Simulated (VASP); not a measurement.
Method: PBEsol GGA, VASP's PBE PAW potentials (set 64) (plane waves; VASP 6.6.1).

A VASP calculation is set up with these files.

**INCAR**
```
! general
SYSTEM =B
PREC   =Accurate
ENCUT  =520   ! plane-wave cut-off (eV)
LREAL  =.FALSE.
LASPH  =.TRUE.   ! aspherical one-centre terms
NBANDS =75

! electronic loop
EDIFF  =1E-7   ! SCF stop (eV)
NELM   =100   ! most electronic steps
ALGO   =Normal   ! blocked Davidson

! smearing
ISMEAR =0   ! Gaussian
SIGMA  =0.01   ! width (eV)

! functional
GGA    =PS   ! PBEsol

! output
LWAVE  =.FALSE.
LCHARG =.FALSE.
NEDOS  =1001

! other
LOPTICS=.TRUE.
CSHIFT =0.1
```

### POSCAR
```
B
4.3994010
  0.9999999510  -0.5545776855   0.0002537547
  0.9999999510   0.5545776855   0.0002537547
  0.6922125001   0.0000000000   0.9101636466
B
12
Cart
  0.6717771996   0.3567546625   0.0097991308
  0.4737803975   0.0000000000   0.5951356941
  0.6717771996  -0.3567546625   0.0097991308
  2.0204352025  -0.3567546625   0.9008720251
  2.2184320047  -0.0000000000   0.3155354618
  2.0204352025   0.3567546625   0.9008720251
  1.0048302408   0.2262081406   0.2020243852
  0.8792860136   0.0000000000   0.5731699075
  1.0048302408  -0.2262081406   0.2020243852
  1.6873821614  -0.2262081406   0.7086467708
  1.8129263886   0.0000000000   0.3375012485
  1.6873821614   0.2262081406   0.7086467708
```

### KPOINTS
```
K-points
0
gamma
10 10 10
```

POTCAR, in this order: B (PBE.64 set). Program: vasp_std.

The resulting files:

**OSZICAR**
```
       N       E                     dE             d eps       ncg     rms          rms(c)
DAV:   1     0.770697617193E+02    0.77070E+02   -0.13922E+04 17400   0.442E+02
DAV:   2    -0.845233328535E+02   -0.16159E+03   -0.15222E+03 20619   0.132E+02
DAV:   3    -0.891126584139E+02   -0.45893E+01   -0.45163E+01 20704   0.178E+01
DAV:   4    -0.891228401387E+02   -0.10182E-01   -0.10179E-01 20480   0.793E-01
DAV:   5    -0.891228460092E+02   -0.58705E-05   -0.58704E-05 20389   0.224E-02    0.113E+01
DAV:   6    -0.853475745525E+02    0.37753E+01   -0.70723E-01 19122   0.422E+00    0.618E+00
DAV:   7    -0.845107354427E+02    0.83684E+00   -0.65498E-01 20368   0.266E+00    0.205E+00
DAV:   8    -0.844716293776E+02    0.39106E-01   -0.11927E-01 19854   0.948E-01    0.525E-01
DAV:   9    -0.844723694904E+02   -0.74011E-03   -0.71011E-03 20136   0.219E-01    0.139E-01
DAV:  10    -0.844724534189E+02   -0.83928E-04   -0.40050E-04 19089   0.726E-02    0.384E-02
DAV:  11    -0.844724796888E+02   -0.26270E-04   -0.86198E-05 20264   0.281E-02    0.121E-02
DAV:  12    -0.844724839071E+02   -0.42184E-05   -0.58950E-06 20199   0.696E-03    0.550E-03
DAV:  13    -0.844724859062E+02   -0.19990E-05   -0.13471E-06 19360   0.323E-03    0.953E-04
DAV:  14    -0.844724859430E+02   -0.36856E-07   -0.64822E-08 18434   0.800E-04
   1 F= -.84472486E+02 E0= -.84472486E+02  d E =-.328672E-25
 imaginary and real dielectric function
```

**OUTCAR**
```
------------------------ aborting loop because EDIFF is reached ----------------------------------------
  FORCE on cell =-STRESS in cart. coord.  units (eV):
  Direction    XX          YY          ZZ          XY          YZ          ZX
  --------------------------------------------------------------------------------------
  Total       -0.0017232     -0.0901916     -0.0800690      0.0000000      0.0000000      0.0299254
  in kB       -0.0321244     -1.6813879     -1.4926777      0.0000000      0.0000000      0.5578822
  external PRESSURE =      -1.0687300 kB  Pullay stress =       0.0000000 kB
  volume of cell :       85.94
      direct lattice vectors                 reciprocal lattice vectors
     4.399400785 -2.439809624  0.001116369     0.113673779 -0.204934022 -0.086453036
     4.399400785  2.439809624  0.001116369     0.113673779  0.204934022 -0.086453036
     3.045320365  0.000000000  4.004174857    -0.000063385  0.000000000  0.249787550
 POSITION                                       TOTAL-FORCE (eV/Angst)
 -----------------------------------------------------------------------------------
      2.95542      1.56951      0.04311        -0.011127     -0.016734      0.006435
      2.08435      0.00000      2.61824        -0.001840     -0.000000     -0.021021
      2.95542     -1.56951      0.04311        -0.011127      0.016734      0.006435
      8.88870     -1.56951      3.96330         0.011127      0.016734     -0.006435
      9.75977      0.00000      1.38817         0.001840     -0.000000      0.021021
      8.88870      1.56951      3.96330         0.011127     -0.016734     -0.006435
      4.42065      0.99518      0.88879        -0.003095      0.013010     -0.008976
      3.86833      0.00000      2.52160        -0.010315     -0.000000      0.012369
      4.42065     -0.99518      0.88879        -0.003095     -0.013010     -0.008976
      7.42347     -0.99518      3.11762         0.003095     -0.013010      0.008976
      7.97579      0.00000      1.48480         0.010315     -0.000000     -0.012369
      7.42347      0.99518      3.11762         0.003095      0.013010      0.008976
 -----------------------------------------------------------------------------------
    total drift:                                0.000000      0.000000      0.000000
  FREE ENERGIE OF THE ION-ELECTRON SYSTEM (eV)
  ---------------------------------------------------
  free  energy   TOTEN  =       -84.4724859430 eV

  energy  without entropy=      -84.4724859430  energy(sigma->0) =      -84.47248594

 plasma frequency squared (from intraband transitions) (eV^2)
  --------------------------------------------------------------------------------------
       0.000       0.000      -0.000
       0.000       0.000       0.000
      -0.000       0.000       0.000

 plasma frequency squared (from interband transitions, int dw w eps(2)(w)) (eV^2)
  --------------------------------------------------------------------------------------
     532.862       0.000       0.000      -0.000       1.447      -0.000
       0.000       0.000     528.582       0.000       0.000       0.000
       1.447       0.000       0.000      -0.000     529.072       0.000
```
(Selected blocks of OUTCAR.)

The dielectric response may not be converged in the k-mesh; for small gaps it tends to come out too large.

The compound is B in the alpha structure. It was relaxed first.
